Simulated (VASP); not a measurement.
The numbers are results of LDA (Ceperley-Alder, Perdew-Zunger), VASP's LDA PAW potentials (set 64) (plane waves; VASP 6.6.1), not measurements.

VASP ran on this input.

### KPOINTS
```
Automatic
0
gamma
 12 12 1
0 0 0
```

**POSCAR**
```
Sb2Te3 bilayer
4.2329110
  0.9999999049   0.0000000000   0.0000000000
 -0.4999999524   0.8660252678   0.0000000000
  0.0000000000   0.0000000000   7.7414776850
Sb Te
4 6
Direct
  0.3333330000   0.6666670000   0.2889288663
  0.0000000000   0.0000000000   0.4080159676
  0.0000000000   0.0000000000   0.5919840324
  0.6666670000   0.3333330000   0.7110711337
  0.0000000000   0.0000000000   0.2377003130
  0.6666670000   0.3333330000   0.3483734513
  0.6666670000   0.3333330000   0.5396364563
  0.3333330000   0.6666670000   0.4603635437
  0.3333330000   0.6666670000   0.6516265487
  0.0000000000   0.0000000000   0.7622996870
```

### INCAR
```
SYSTEM = Sb2Te3 bilayer
PREC = Normal
ENCUT = 400
EDIFF = 1E-6
NELM = 100
ALGO = Normal
LREAL = .FALSE.
LASPH = .TRUE.
ISMEAR = 0
SIGMA = 0.05
LMAXMIX = 4
LWAVE = .FALSE.
LCHARG = .FALSE.
NELMIN = 4
LVHAR = .TRUE.
LORBIT = 11
```

POTCAR, in this order: Sb Te (LDA.64 set). Program: vasp_std. Read from the step before: WAVECAR.

Unless said otherwise, spin-orbit coupling is left out, though it shifts the bands of the heavy elements here.

Predict the energy per atom (σ→0), band gap (on the k-mesh).

- energy per atom (σ→0) = -4.294 eV/atom
- band gap (on the k-mesh) = 0.37 eV

File OSZICAR:
```
       N       E                     dE             d eps       ncg     rms          rms(c)
DAV:   1    -0.429408507668E+02   -0.42941E+02   -0.14943E-03  1292   0.476E-01    0.196E-02
DAV:   2    -0.429408582112E+02   -0.74444E-05   -0.15640E-04  1672   0.623E-02    0.112E-02
DAV:   3    -0.429408478539E+02    0.10357E-04   -0.11967E-04  1384   0.551E-02    0.478E-03
DAV:   4    -0.429408450756E+02    0.27783E-05   -0.14124E-05  1248   0.209E-02    0.269E-03
DAV:   5    -0.429408453232E+02   -0.24765E-06   -0.22519E-06   982   0.888E-03
   1 F= -.42940845E+02 E0= -.42940845E+02  d E =-.623616E-09
```

The cell is a sheet with vacuum, built from Sb2Te3 (tetradymite).
